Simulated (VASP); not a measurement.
A convergence study with VASP on HfN (rock salt): a few settings are varied, all else stays as given below, so the limit is that of these other settings. The cell's lengths are 1 % over those of the tabulated start and one atom is moved, so it is off equilibrium.

```xyz
2
Lattice="0.0000 2.2826 2.2826 2.2826 0.0000 2.2826 2.2826 2.2826 0.0000" Properties=species:S:1:pos:R:3 pbc="T T T"
Hf     0.0000     0.0000     0.0000
N      2.3432     2.2826     2.2826
```

These are LDA (Ceperley-Alder, Perdew-Zunger), VASP's LDA PAW potentials (set 64) (plane waves; VASP) values and carry that method's errors. The last row used: LREAL = Auto, 700 eV cut-off, 11×11×11 Γ-centred mesh, first-order Methfessel-Paxton smearing of 0.10 eV, potentials Hf_pv N.

| setting | E (eV/atom) | pressure (GPa) | largest force (eV/Å) | plane waves |
|---|---|---|---|---|
| ENCUT = 400, LREAL = .FALSE., PREC = Normal | -11.8771 | -20.69 | 0.586 | 444 |
| ENCUT = 500, LREAL = .FALSE., PREC = Normal | -11.8760 | -17.81 | 0.587 | 620 |
| ENCUT = 600, LREAL = .FALSE., PREC = Normal | -11.8762 | -17.78 | 0.587 | 821 |
| ENCUT = 700, LREAL = .FALSE., PREC = Normal | -11.8773 | -17.84 | 0.588 | 1011 |
| ENCUT = 400, LREAL = .FALSE., PREC = Accurate | -11.8761 | -20.75 | 0.586 | 444 |
| ENCUT = 500, LREAL = .FALSE., PREC = Accurate | -11.8760 | -17.81 | 0.587 | 620 |
| ENCUT = 600, LREAL = .FALSE., PREC = Accurate | ___ | -17.78 | 0.587 | 821 |
| ENCUT = 700, LREAL = .FALSE., PREC = Accurate | -11.8773 | -17.84 | 0.588 | 1011 |
| ENCUT = 400, LREAL = Auto, PREC = Normal | -11.8767 | -20.67 | 0.585 | 444 |
| ENCUT = 500, LREAL = Auto, PREC = Normal | ___ | -17.81 | 0.586 | 620 |
| ENCUT = 600, LREAL = Auto, PREC = Normal | -11.8764 | -17.81 | 0.587 | 821 |
| ENCUT = 700, LREAL = Auto, PREC = Normal | -11.8778 | -17.84 | 0.588 | 1011 |
| ENCUT = 400, LREAL = Auto, PREC = Accurate | -11.8762 | -20.78 | 0.586 | 444 |
| ENCUT = 500, LREAL = Auto, PREC = Accurate | -11.8762 | -17.81 | 0.586 | 620 |
| ENCUT = 600, LREAL = Auto, PREC = Accurate | -11.8765 | -17.79 | 0.587 | 821 |
| ENCUT = 700, LREAL = Auto, PREC = Accurate | -11.8778 | -17.83 | 0.588 | 1011 |

Fill in the missing entries.

- ENCUT = 500, LREAL = Auto, PREC = Normal, E (eV/atom): -11.8759
- ENCUT = 600, LREAL = .FALSE., PREC = Accurate, E (eV/atom): -11.8763

Left out are rungs that failed or repeat a setting and relaxations that didn't move; long series are thinned to 24 rows.

The compound is HfN in the rock salt structure. The cell was not relaxed at this level, it is distorted from the ideal structure. The electron count is odd and the run is not spin-polarised, which forces a metal.
